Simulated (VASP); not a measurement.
Elastic constants (GPa) of a crystal from PBEsol GGA, VASP's PBE PAW potentials (set 64) (VASP):

|  | xx | yy | zz | yz | xz | xy |
|---|---|---|---|---|---|---|
| xx | 117.2 | 26.7 | 26.7 | 0.0 | 0.0 | 0.0 |
| yy | 26.7 | 117.2 | 26.7 | 0.0 | 0.0 | 0.0 |
| zz | 26.7 | 26.7 | 117.2 | 0.0 | 0.0 | 0.0 |
| yz | 0.0 | 0.0 | 0.0 | 43.7 | 0.0 | 0.0 |
| xz | 0.0 | 0.0 | 0.0 | 0.0 | 43.7 | 0.0 |
| xy | 0.0 | 0.0 | 0.0 | 0.0 | 0.0 | 43.7 |

Question: Work out the Voigt, Reuss and Hill moduli, Young's modulus and Poisson's ratio.

Answer: All eigenvalues are positive (smallest 43.7 GPa), so the crystal is stable. K_V = (C11+C22+C33+2(C12+C13+C23))/9 = (351.6 + 2×80.1)/9 = 56.9 GPa; G_V = (351.6 − 80.1 + 3×131.1)/15 = 44.3 GPa. From the compliances, K_R = 56.9 GPa and G_R = 44.3 GPa. Hill: K = 56.9 GPa, G = 44.3 GPa, E = 9KG/(3K+G) = 105.5 GPa, ν = (3K−2G)/(2(3K+G)) = 0.191. K/G = 1.28, below Pugh's 1.75; universal anisotropy A^U = 0.00.

Question: With a density of 2.02 g/cm³, what are the mean sound speeds?

Answer: v_l = √((K+4G/3)/ρ) = 7.58 km/s and v_t = √(G/ρ) = 4.69 km/s. The crystal is Mg2Si (antifluorite), cubic.

The compound is Mg2Si in the antifluorite structure. It was relaxed first.
